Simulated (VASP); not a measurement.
Computed with PBEsol GGA, VASP's PBE PAW potentials (set 64) (plane waves; VASP 6.6.1).

VASP ran on this input.

KPOINTS:
```
Regular mesh
0
Gamma
  7 7 5
```

POSCAR:
```
HgTe
1.0
  4.5180791942   0.0000000000   0.0000000000
  0.0000000000   4.6102848921   0.0000000000
  0.0000000000   0.0000000000   6.5540334977
Hg Te
2 2
Direct
  1.0000000000   1.0000000000   1.0000000000
  0.5000000000   0.5000000000   0.5000000000
  0.5000000000   0.0000000000   0.2500000000
  0.0000000000   0.5000000000   0.7500000000
```

INCAR:
```
SYSTEM = HgTe
PREC = Accurate
ENCUT = 500
EDIFF = 1E-6
NELM = 100
ALGO = Normal
LREAL = .FALSE.
LASPH = .TRUE.
ISMEAR = 1
SIGMA = 0.1
GGA = PS
LMAXMIX = 6
LWAVE = .FALSE.
LCHARG = .FALSE.
IBRION = 2
ISIF = 3
NSW = 30
EDIFFG = -0.01
LATTICE_CONSTRAINTS = .FALSE. .FALSE. .TRUE.
```

POTCAR, in this order: Hg Te (PBE.64 set). Program: vasp_std.

What VASP printed:

### OUTCAR
```
 ion  position               nearest neighbor table
   1  0.000  0.000  0.000-   3 2.79   3 2.79   4 2.83   4 2.83
   2  0.500  0.500  0.500-   4 2.79   4 2.79   3 2.83   3 2.83
   3  0.500  0.000  0.250-   1 2.79   1 2.79   2 2.83   2 2.83
   4  0.000  0.500  0.750-   2 2.79   2 2.79   1 2.83   1 2.83
  LATTYP: Found a simple orthorhombic cell.
 ALAT       =     4.5180791942
 B/A-ratio  =     1.0204081633
 C/A-ratio  =     1.4506238638
 Subroutine PRICEL returns following result:
  LATTYP: Found a body centered orthorhombic cell.
 ALAT       =     4.5180791942
 B/A-ratio  =     1.0204081633
 C/A-ratio  =     1.4506238638
 Subroutine GETGRP returns: Found  4 space group operations
The static configuration has the point symmetry C_2v.
The dynamic configuration has the point symmetry C_2v.
 Subroutine INISYM returns: Found  4 space group operations
 Subroutine IBZKPT returns following result:
 Found     48 irreducible k-points:

 Following reciprocal coordinates:
            Coordinates               Weight
  0.000000  0.000000  0.000000      1.000000
  0.142857  0.000000  0.000000      2.000000
  0.285714  0.000000  0.000000      2.000000
  0.428571  0.000000  0.000000      2.000000
  0.000000  0.142857  0.000000      2.000000
  0.142857  0.142857  0.000000      4.000000
  0.285714  0.142857  0.000000      4.000000
  0.428571  0.142857  0.000000      4.000000
  0.000000  0.285714  0.000000      2.000000
  0.142857  0.285714  0.000000      4.000000
  0.285714  0.285714  0.000000      4.000000
  0.428571  0.285714  0.000000      4.000000
  0.000000  0.428571  0.000000      2.000000
  0.142857  0.428571  0.000000      4.000000
  0.285714  0.428571  0.000000      4.000000
  0.428571  0.428571  0.000000      4.000000
  0.000000  0.000000  0.200000      2.000000
  0.142857  0.000000  0.200000      4.000000
  0.285714  0.000000  0.200000      4.000000
  0.428571  0.000000  0.200000      4.000000
  0.000000  0.142857  0.200000      4.000000
  0.142857  0.142857  0.200000      8.000000
  0.285714  0.142857  0.200000      8.000000
  0.428571  0.142857  0.200000      8.000000
  0.000000  0.285714  0.200000      4.000000
  0.142857  0.285714  0.200000      8.000000
  0.285714  0.285714  0.200000      8.000000
  0.428571  0.285714  0.200000      8.000000
  0.000000  0.428571  0.200000      4.000000
  0.142857  0.428571  0.200000      8.000000
  0.285714  0.428571  0.200000      8.000000
  0.428571  0.428571  0.200000      8.000000
  0.000000  0.000000  0.400000      2.000000
  0.142857  0.000000  0.400000      4.000000
  0.285714  0.000000  0.400000      4.000000
  0.428571  0.000000  0.400000      4.000000
  0.000000  0.142857  0.400000      4.000000
  0.142857  0.142857  0.400000      8.000000
  0.285714  0.142857  0.400000      8.000000
  0.428571  0.142857  0.400000      8.000000
   k-points           NKPTS =     48   k-points in BZ     NKDIM =     48   number of bands    NBANDS=     22
   number of dos      NEDOS =    301   number of ions     NIONS =      4
   total plane-waves  NPLWV =  62208
   dimension x,y,z NGX =    36 NGY =   36 NGZ =   48
   dimension x,y,z NGXF=    72 NGYF=   72 NGZF=   96
   ions per type =               2   2
   PREC   = accura    normal or accurate (medium, high low for compatibility)
   ISTART =      0    job   : 0-new  1-cont  2-samecut
   ICHARG =      2    charge: 1-file 2-atom 10-const
   ISPIN  =      1    spin polarized calculation?
   LNONCOLLINEAR =      F non collinear calculations
   LSORBIT =      F    spin-orbit coupling
...
```

**OSZICAR**
```
       N       E                     dE             d eps       ncg     rms          rms(c)
DAV:   1     0.233843200801E+03    0.23384E+03   -0.15581E+04  2120   0.137E+03
DAV:   2     0.355898533241E+01   -0.23028E+03   -0.22411E+03  2310   0.314E+02
DAV:   3    -0.903749332625E+01   -0.12596E+02   -0.12541E+02  2516   0.728E+01
DAV:   4    -0.920661337647E+01   -0.16912E+00   -0.16904E+00  2650   0.779E+00
DAV:   5    -0.920871455287E+01   -0.21012E-02   -0.21011E-02  2574   0.852E-01    0.109E+01
DAV:   6    -0.875788406389E+01    0.45083E+00   -0.12553E+00  2280   0.132E+01    0.845E+00
DAV:   7    -0.874667069353E+01    0.11213E-01   -0.41100E-01  2208   0.386E+00    0.291E+00
DAV:   8    -0.873998186033E+01    0.66888E-02   -0.52090E-02  2298   0.245E+00    0.928E-01
DAV:   9    -0.873994726073E+01    0.34600E-04   -0.45146E-03  2346   0.711E-01    0.297E-01
DAV:  10    -0.873984022835E+01    0.10703E-03   -0.57235E-04  2420   0.235E-01    0.524E-02
DAV:  11    -0.873985143966E+01   -0.11211E-04   -0.23471E-04  2234   0.132E-01    0.524E-02
DAV:  12    -0.873984667967E+01    0.47600E-05   -0.20081E-05  2394   0.445E-02    0.377E-02
DAV:  13    -0.873984494980E+01    0.17299E-05   -0.15101E-05  2286   0.266E-02    0.213E-02
DAV:  14    -0.873984535766E+01   -0.40786E-06   -0.16798E-06  1748   0.878E-03
   1 F= -.87398454E+01 E0= -.87398028E+01  d E =-.873985E+01
       N       E                     dE             d eps       ncg     rms          rms(c)
DAV:   1    -0.874901743194E+01   -0.91725E-02   -0.75758E-01  2124   0.602E+00    0.625E-01
DAV:   2    -0.874377626569E+01    0.52412E-02   -0.18919E-02  2454   0.150E+00    0.221E-01
DAV:   3    -0.874302845468E+01    0.74781E-03   -0.18854E-03  2214   0.343E-01    0.199E-01
DAV:   4    -0.874282486015E+01    0.20359E-03   -0.32277E-04  2322   0.137E-01    0.295E-02
DAV:   5    -0.874280137248E+01    0.23488E-04   -0.99255E-05  2382   0.104E-01    0.294E-02
DAV:   6    -0.874280165317E+01   -0.28069E-06   -0.71359E-06  2346   0.231E-02
   2 F= -.87428017E+01 E0= -.87427682E+01  d E =-.295630E-02
       N       E                     dE             d eps       ncg     rms          rms(c)
DAV:   1    -0.876172390005E+01   -0.18923E-01   -0.22221E+00  2124   0.103E+01    0.107E+00
DAV:   2    -0.874664409785E+01    0.15080E-01   -0.54701E-02  2472   0.254E+00    0.378E-01
DAV:   3    -0.874447544552E+01    0.21687E-02   -0.53698E-03  2196   0.577E-01    0.341E-01
DAV:   4    -0.874387850429E+01    0.59694E-03   -0.94554E-04  2334   0.230E-01    0.499E-02
DAV:   5    -0.874381498922E+01    0.63515E-04   -0.27972E-04  2358   0.174E-01    0.507E-02
DAV:   6    -0.874381613202E+01   -0.11428E-05   -0.20388E-05  2352   0.392E-02    0.394E-02
DAV:   7    -0.874381595171E+01    0.18031E-06   -0.53490E-06  2226   0.200E-02
   3 F= -.87438160E+01 E0= -.87437930E+01  d E =-.397059E-02
       N       E                     dE             d eps       ncg     rms          rms(c)
DAV:   1    -0.874558686898E+01   -0.17707E-02   -0.19155E-01  2124   0.300E+00    0.309E-01
DAV:   2    -0.874427536987E+01    0.13115E-02   -0.47856E-03  2472   0.742E-01    0.108E-01
DAV:   3    -0.874409106366E+01    0.18431E-03   -0.48202E-04  2196   0.173E-01    0.968E-02
DAV:   4    -0.874404794610E+01    0.43118E-04   -0.79617E-05  2322   0.691E-02    0.147E-02
DAV:   5    -0.874404349446E+01    0.44516E-05   -0.24842E-05  2400   0.521E-02    0.145E-02
DAV:   6    -0.874404374952E+01   -0.25507E-06   -0.16138E-06  1244   0.111E-02
   4 F= -.87440437E+01 E0= -.87440189E+01  d E =-.419839E-02
       N       E                     dE             d eps       ncg     rms          rms(c)
DAV:   1    -0.874491146129E+01   -0.86797E-03   -0.73409E-02  2124   0.189E+00    0.200E-01
DAV:   2    -0.874433883292E+01    0.57263E-03   -0.19823E-03  2466   0.485E-01    0.702E-02
DAV:   3    -0.874425997231E+01    0.78861E-04   -0.20534E-04  2208   0.112E-01    0.634E-02
DAV:   4    -0.874424222731E+01    0.17745E-04   -0.34589E-05  2340   0.458E-02    0.966E-03
DAV:   5    -0.874424047810E+01    0.17492E-05   -0.11032E-05  2328   0.347E-02    0.959E-03
DAV:   6    -0.874424062789E+01   -0.14979E-06   -0.73689E-07  1098   0.774E-03
   5 F= -.87442406E+01 E0= -.87442159E+01  d E =-.196878E-03
       N       E                     dE             d eps       ncg     rms          rms(c)
DAV:   1    -0.874466614529E+01   -0.42567E-03   -0.41917E-02  2124   0.143E+00    0.151E-01
DAV:   2    -0.874433806600E+01    0.32808E-03   -0.11337E-03  2460   0.367E-01    0.531E-02
DAV:   3    -0.874429306834E+01    0.44998E-04   -0.11754E-04  2208   0.851E-02    0.481E-02
DAV:   4    -0.874428335483E+01    0.97135E-05   -0.19796E-05  2328   0.347E-02    0.731E-03
DAV:   5    -0.874428246893E+01    0.88589E-06   -0.63203E-06  2214   0.263E-02
   6 F= -.87442825E+01 E0= -.87442576E+01  d E =-.238719E-03
```

### OUTCAR
```
------------------------ aborting loop because EDIFF is reached ----------------------------------------
  FORCE on cell =-STRESS in cart. coord.  units (eV):
  Direction    XX          YY          ZZ          XY          YZ          ZX
  --------------------------------------------------------------------------------------
  Total        0.6775180     -0.0132639      0.0013254      0.0000000      0.0000000      0.0000000
  in kB        7.8985139     -0.1546310      0.0154512      0.0000000      0.0000000      0.0000000
  external PRESSURE =       2.5864447 kB  Pullay stress =       0.0000000 kB
  volume of cell :      137.43
      direct lattice vectors                 reciprocal lattice vectors
     4.518079194  0.000000000  0.000000000     0.221332995  0.000000000  0.000000000
     0.000000000  4.610284892  0.000000000     0.000000000  0.216906335  0.000000000
     0.000000000  0.000000000  6.597880144     0.000000000  0.000000000  0.151563832
 POSITION                                       TOTAL-FORCE (eV/Angst)
 -----------------------------------------------------------------------------------
      0.00000      0.00000      6.58293         0.000000      0.000000      0.000696
      2.25904      2.30514      3.28399         0.000000     -0.000000      0.000696
      2.25904      0.00000      1.66442        -0.000000      0.000000     -0.000696
      0.00000      2.30514      4.96336        -0.000000      0.000000     -0.000696
 -----------------------------------------------------------------------------------
    total drift:                                0.000000      0.000000      0.001295
  FREE ENERGIE OF THE ION-ELECTRON SYSTEM (eV)
  ---------------------------------------------------
  free  energy   TOTEN  =        -8.7442824689 eV

  energy  without entropy=       -8.7442078446  energy(sigma->0) =       -8.74425759

 reached required accuracy - stopping structural energy minimisation
```
(Selected blocks of OUTCAR.)

File CONTCAR:
```
HgTe
   1.00000000000000
     4.5180791942000003    0.0000000000000000    0.0000000000000000
     0.0000000000000000    4.6102848921000001    0.0000000000000000
     0.0000000000000000    0.0000000000000000    6.5978801443163206
  Hg              Te
     2     2
Direct
     0.0000000000000000    0.0000000000000000    0.9977347030223330
     0.5000000000000000    0.5000000000000000    0.4977347030223329
     0.5000000000000000    0.0000000000000000    0.2522652969776671
     0.0000000000000000    0.5000000000000000    0.7522652969776670
```

The compound is HgTe in the zinc blende structure. This cell is a film held at an in-plane strain of -2 % and +0 %. Symmetry was kept, so distortions that lower it aren't found.
